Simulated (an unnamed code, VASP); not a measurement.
# MgO: VASP beside the unnamed code

Wanted: the spread between two codes on one cell, functional and k mesh. The cell is taken from a series of runs on this material, whose earlier steps may have relaxed, scaled, displaced or heated it; both programs get it as it stands.

Method: plane waves, with VASP 6.6.1 beside it; HSE06, in the unnamed code.

**1. The starting structure**

Symmetry: R-3m, No. 166, trigonal system. Conventional cell: a = 2.951 Å, b = 2.951 Å, c = 7.326 Å, α = 90.00°, β = 90.00°, γ = 120.00°. Nearest to Mg lie 6 O at 2.10 Å. Nearest to O lie 6 Mg at 2.10 Å. Farther neighbours and most contacts between anions are not listed.

**2. The unnamed code: single point, HSE06**

The unnamed code runs on its PAW soft_1 files.

With cell and atoms fixed, the geometry can't cause a difference; cores, projectors, grids and the points listed under the comparison can.

input.yaml

```yaml
crystal:
  lattice:
    - [2.95073262, 0.0, 0.0]
    - [-1.47536631, 2.5554094087, 0.0]
    - [0.0, 0.0, 7.3263570415]
  atoms:
    - { symbol: Mg, position: [0.0, 0.0, 0.0] }
    - { symbol: Mg, position: [0.3333333333, 0.6666666667, 0.3333333333] }
    - { symbol: Mg, position: [0.6666666667, 0.3333333333, 0.6666666667] }
    - { symbol: O, position: [0.0, 0.0, 0.5] }
    - { symbol: O, position: [0.3333333333, 0.6666666667, 0.8333333333] }
    - { symbol: O, position: [0.6666666667, 0.3333333333, 0.1666666667] }
kpoints:
  mp_grid: { grid: [7, 7, 3] }
scf:
  occupations: { method: fermi_dirac, width: 0.02 }
hamiltonian:
  xc: hse06
  pseudopotentials: { kind: paw, paw: { folder: soft_1 } }
basis:
  ecutwfc: 600
output:
  forces: true
  stress: true
```

Run with:

```bash
$ dft run input.yaml --threads 4 --pin off --max-ram 18432MiB --backend cpu --events-out ev --progress --plain --runs-dir out
```

Numbers of over 12 decimals in the logs are rounded to 6 here.

Log:

```text
Warning: output.stress: scf.convergence.dr2_threshold = 1e-7 eV (the SCF's general default) is looser than the 6e-10 eV advised for a printed stress (1e-10 eV for each atom of the cell: 6). What an SCF threshold leaves in a stress goes as its square root, and in the free energy as the threshold itself, and one threshold admits the most on a small cell: [figures from the program's tests cut] Set scf.convergence.dr2_threshold to 6e-10 eV or tighter. The threshold is an SCF's pass mark: one that does not reach it within its budget of iterations ends unconverged, or closes short of it on a stop that the run arms, and scf.convergence.dr2_threshold's page says what that costs each kind of run
Warning: output.stress: scf.exx.energy_threshold = 1e-6 eV is looser than the 6e-8 eV advised for a stress under a hybrid functional (1e-8 eV for each atom of the cell: 6). Every SCF of the exchange loop can meet its threshold on dr2 while the loop round them stops early: no threshold on dr2 bounds what that leaves in the stress. Set scf.exx.energy_threshold to 6e-8 eV or tighter. The threshold is the loop's pass mark: a loop that does not reach it within its budget of cycles ends unconverged, and scf.exx.energy_threshold's page has the law
Engine: dft, aarch64-unknown-linux-gnu
Pseudopotentials: kind: paw
Pseudopotential: Mg, paw, valence charge 10, recommended cutoff 420 eV (normal), soft_1/Mg.paw
Pseudopotential: O, paw, valence charge 6, recommended cutoff 420 eV (normal), soft_1/O.paw
Functional definition: HSE06
  parameter a = 0.25
  parameter omega = 0.11/bohr
  exchange = pbe_x - a*pbe_x_sr(omega) + a*exact_x_sr(omega)
  correlation = pbe_c
Crystal: 6 atoms, lattice volume = 55.243 Å³
Basis set: ecut = 600 eV, 1823 PW (Γ), exchange–correlation on 48×48×120 points (8 copies of the dense FFT grid, shifted against one another)
Bands: 30, of which v1, the nominal top of the filled ones, is band 24 counted from 1 (23 counted from 0)
Symmetry: 36 space group operations
Space group: R-3m (ITA 166), of the structure as read, at distance tolerance 3.8e-5 Å
k-points: 20 of 147
Non-local potential: Mg, projectors of the file, l = 0: 3, l = 1: 2, l = 2: 1
Non-local potential: O, projectors of the file, l = 0: 2, l = 1: 2, l = 2: 1
PAW form: soft (Blöchl's): semilocal exchange-correlation on the pseudo side does not see the compensation charge
PAW frozen core: Mg, regenerated for the run's functional, and the local potential with it (the file was generated under x = pbe(κ = 0.804, μ = 0.219515), c = pbe(β = 0.066725))
PAW frozen core: O, regenerated for the run's functional, and the local potential with it (the file was generated under x = pbe(κ = 0.804, μ = 0.219515), c = pbe(β = 0.066725))
PAW one-centre angular grid: Mg, 110 points (default); XC on 96 Gauss nodes
PAW one-centre angular grid: O, 110 points (default); XC on 96 Gauss nodes
Initial density: superposition of atomic densities (chi_scale 0.1, normalization cell, long waves kept (reshape's long-wave potential 0.00 eV rms))
Initial wavefunctions: pseudopotential atomic-orbital guess
Functional: x = pbe(κ = 0.804, μ = 0.219515), c = pbe(β = 0.066725), warm-up for x = pbe(κ = 0.804, μ = 0.219515) + 0.25 (exact − pbe) at short range (hse, ω = 0.207870 Å⁻¹), c = pbe(β = 0.066725); HSE06 as pw.x's `hse` composes it (authors' and Libxc's form: `xc: wpbeh`)
SCF iter   1: F=—  HF=-7482.187037 eV  |F-HF|=—  |Δ(HF+E_count)|=         —  Δρ=7.16e-2  dr2=1.50e0  ethr=1.00e-1  ⟨swp⟩=6.2  Hψ=1797  notcnv=0
preconditioner: auto → none  [insulator: Δε(μ)=4.511 eV  Ē_g=15.997 eV  σ=0.020 eV  W_gap=1.00  n_scr=24 (ndim 8)  ℏωp=24.5 eV  f_vac=0.000  D(μ)=0.00/eV (n_scr^D=0)]
SCF iter   2: F=—  HF=-7482.221029 eV  |F-HF|=—  |Δ(HF+E_count)|=   3.40e-2  Δρ=2.83e-2  dr2=2.69e-1  ethr=3.13e-3  ⟨swp⟩=3.8  Hψ=1537  notcnv=0  defer=7
iter 3 solved again at ethr=2.07e-5 eV; its pass at ethr=5.60e-4 eV (dr2=9.95e-3 eV) is discarded
SCF iter   3: F=—  HF=-7482.372085 eV  |F-HF|=—  |Δ(HF+E_count)|=   1.51e-1  Δρ=5.43e-3  dr2=9.73e-3  ethr=2.07e-5  ⟨swp⟩=5.0  Hψ=2778  notcnv=0  defer=12
SCF iter   4: F=-7482.382939 eV  HF=-7482.382921 eV  |F-HF|=1.85e-5  |Δ(HF+E_count)|=   1.08e-2  Δρ=5.39e-4  dr2=1.25e-4  ethr=2.03e-5  ⟨swp⟩=3.3  Hψ=1473  notcnv=0  defer=8
SCF 1 stopped early in 4 iterations: F = -7482.382939 eV  dr2 = 1.25e-4
  greatest PAW one-centre occupation: 1.000 electrons in one spin orbital (limit 2), on the Mg atom at site 2 (counted from 0), in its partial waves of l = 0
Initial density: handed on by an earlier stage of this run
Initial wavefunctions: those handed on with the density
Functional: x = pbe(κ = 0.804, μ = 0.219515) + 0.25 (exact − pbe) at short range (hse, ω = 0.207870 Å⁻¹), c = pbe(β = 0.066725); HSE06 as pw.x's `hse` composes it (authors' and Libxc's form: `xc: wpbeh`)
Exchange kernel: α = 0.2500, screened, ω = 0.2079 Å⁻¹, Wigner–Seitz truncation, v(0) = 1045.6928 eV·Å³, q-mesh 7×7×3, nearest image of the exchange supercell L = 20.66 Å, pair-density grid 24×24×45, without the augmentation charges, whose exchange is taken in its separable form by FFT convolution over the k-point mesh (sized by the pseudopotential files, 24×24×60 at the most), smooth part of the exact exchange by density-matrix convolution
Frozen-core exchange: fock
SCF iter   1: F=—  HF=-7483.043731 eV  |F-HF|=—  |Δ(HF+E_count)|=         —  Δρ=8.60e-3  dr2=2.02e-2  ethr=2.61e-6  ⟨swp⟩=6.0  Hψ=2610  notcnv=0
preconditioner: auto → none  [insulator: Δε(μ)=6.567 eV  Ē_g=18.511 eV  σ=0.020 eV  W_gap=1.00  n_scr=24 (ndim 8)  ℏωp=24.5 eV  f_vac=0.000  D(μ)=0.00/eV (n_scr^D=0)]
SCF iter   2: F=—  HF=-7483.036065 eV  |F-HF|=—  |Δ(HF+E_count)|=   7.67e-3  Δρ=3.33e-3  dr2=2.95e-3  ethr=2.61e-6  ⟨swp⟩=3.0  Hψ=1693  notcnv=0
SCF iter   3: F=—  HF=-7483.045352 eV  |F-HF|=—  |Δ(HF+E_count)|=   9.29e-3  Δρ=1.45e-3  dr2=1.28e-3  ethr=2.61e-6  ⟨swp⟩=3.8  Hψ=1609  notcnv=0  defer=1
SCF iter   4: F=—  HF=-7483.045019 eV  |F-HF|=—  |Δ(HF+E_count)|=   3.33e-4  Δρ=4.21e-4  dr2=1.18e-4  ethr=2.59e-6  ⟨swp⟩=3.3  Hψ=1428  notcnv=0
SCF iter   5: F=-7483.044993 eV  HF=-7483.044994 eV  |F-HF|=1.12e-6  |Δ(HF+E_count)|=   2.44e-5  Δρ=6.45e-5  dr2=1.04e-5  ethr=1.71e-7  ⟨swp⟩=3.1  Hψ=1252  notcnv=0
SCF 2 stopped early in 5 iterations: F = -7483.044993 eV  dr2 = 1.04e-5
hybrid outer 1: dexx = +1.060e-2 eV, tail = 1.19e-4 eV
Exchange kernel: α = 0.2500, screened, ω = 0.2079 Å⁻¹, Wigner–Seitz truncation, v(0) = 1045.6928 eV·Å³, q-mesh 7×7×3, nearest image of the exchange supercell L = 20.66 Å, pair-density grid 24×24×45, without the augmentation charges, whose exchange is taken in its separable form by FFT convolution over the k-point mesh (sized by the pseudopotential files, 24×24×60 at the most), smooth part of the exact exchange by density-matrix convolution
Frozen-core exchange: fock
SCF iter   1: F=—  HF=-7483.044936 eV  |F-HF|=—  |Δ(HF+E_count)|=         —  Δρ=1.22e-4  dr2=9.66e-6  ethr=1.24e-6  ⟨swp⟩=4.7  Hψ=1333  notcnv=0
preconditioner: auto → none  [insulator: Δε(μ)=6.604 eV  Ē_g=18.510 eV  σ=0.020 eV  W_gap=1.00  n_scr=24 (ndim 8)  ℏωp=24.5 eV  f_vac=0.000  D(μ)=0.00/eV (n_scr^D=0)]
SCF iter   2: F=—  HF=-7483.044933 eV  |F-HF|=—  |Δ(HF+E_count)|=   2.72e-6  Δρ=2.81e-5  dr2=4.24e-7  ethr=1.72e-8  ⟨swp⟩=3.1  Hψ=1370  notcnv=0
SCF iter   3: F=—  HF=-7483.044934 eV  |F-HF|=—  |Δ(HF+E_count)|=   1.20e-6  Δρ=1.82e-5  dr2=1.86e-7  ethr=4.73e-10  ⟨swp⟩=4.1  Hψ=1748  notcnv=0
SCF iter   4: F=-7483.044934 eV  HF=-7483.044934 eV  |F-HF|=5.32e-9  |Δ(HF+E_count)|=   5.60e-8  Δρ=4.36e-6  dr2=6.45e-9  ethr=3.62e-10  ⟨swp⟩=3.6  Hψ=1334  notcnv=0
SCF 3 converged in 4 iterations: F = -7483.044934 eV  dr2 = 6.45e-9
  Residual-converged pass: ⟨swp⟩=3.1  Hψ=1425  notcnv=0  max |occ|·‖R‖ = 2.4e-6 eV (tolerance 2.4e-6 eV)  dr2=6.55e-9  dr2_onsite=6.21e-10  max |Δocc| = 0.0e0
hybrid outer 2: dexx = +1.259e-6 eV, tail = 4.74e-8 eV, Δε = 2.35e-3 eV (about 8.50e-5 eV left of the loop's levels)
hybrid SCF converged: 2 outer / 9 inner (+4 warm-up), last move |dexx| = 1.26e-6 eV, tail = 4.74e-8 eV
Stability not checked: this state was not tested for a lower state beside it, because the functional holds exact exchange (a hybrid, or Hartree-Fock), whose exchange loop this test does not read (fock_operator; see scf.lower_state_search)
Free energy (F): -7483.044934 eV
Frozen-core exchange: fock
Harris-Foulkes:  -7483.044934 eV  (|F-HF|=5.32e-9)
Internal energy: -7483.044934 eV  (E = F + TS)
E sigma→0 (E₀):  -7483.044934 eV
Fermi energy:    10.319131 eV
--- Per-component energies (eV) ---
  E_band       = -1014.386210
  E_kinetic    = 735.051795
  E_local      = -5052.093121  (includes V_loc(G=0)·N_el)
  E_nonlocal   = 734.707605
  E_hartree    = 1678.761199
  E_xc         = -243.999509
  E_vxc        = -309.717778  (∫ρ·V_xc dr)
  E_exx        = -214.645091  (= α·E_x^exact, valence–valence)
  E_paw        = -1233.852422  (= ΣΔE_a)
  E_vpaw       = -50.569898  (= ΣTr[D̂ρ^β])
  E_aug_tail   = 0.000505  (compensation charges beyond the density's cutoff)
  E_ewald      = -3886.791273
  E_core_change = -0.184622  (= ΣΔE_core)
  E_smearing   = -0.000000  (= −TS)
  E_closure    = -0.000000  (closes the sum)
  Σ components = -7483.044934   (vs F -7483.044934, Δ=-9.09e-13)
--- Forces (eV/Å), atoms counted from 1 ---
  atom   1  Mg     0.00000000     0.00000000     0.00000000
  atom   2  Mg     0.00000000     0.00000000     0.00000000
  atom   3  Mg     0.00000000    -0.00000000     0.00000000
  atom   4  O      0.00000000    -0.00000000     0.00000000
  atom   5  O      0.00000000    -0.00000000     0.00000000
  atom   6  O     -0.00000000     0.00000000     0.00000000
  max |Σ_I F_I| component: 2.40e-25 eV/Å
--- Stress (GPa, compression-positive) ---
        2.664611      -0.000000      -0.000000
       -0.000000       2.664611       0.000000
        0.000000       0.000000      -1.665144
  P = ⅓ Tr σ = 1.2214 GPa (12.214 kbar)
--- Band table (eV; the first three rows and the last of 20) ---
  k-point 0: bands = [... 20 lower, 6.4773, 6.9080, 7.0105, 7.0105, 13.6133]
  k-point 1: bands = [... 20 lower, 6.7086, 6.7086, 6.9228, 6.9228, 14.3729]
  k-point 2: bands = [... 20 lower, 6.2255, 6.4484, 6.7786, 6.8330, 14.6745]
  k-point 19: bands = [... 20 lower, 4.6397, 5.3000, 5.7586, 5.8598, 18.8776]
  guard bands above this table: 5 of the run's 30 bands. The solve was not asked for them (output.publish_guard_bands: true or output.eigenvalues: true publishes all)
```

Together with a second run for the bands (not shown), it took 10 min on 4 threads of Arm Neoverse V1, shared host.

The run ends at a pressure of 1.22 GPa.

(Part 1 of 2 ends here.)

[Lines on the potential files, build, host, timing and source positions are cut from VASP's logs without a mark.]

[Logs are printed without paths, hosts, clocks, repeated set-up lines and the standing remarks that a program may print on its own settings, such as how far it seeks lower states.]

[Hosts, paths, dates, database ids (printed as entryN), source tags and the programs' standing remarks are cut or masked in the printed files.]

[VASP runs that did not converge can be left out without a line of their own.]
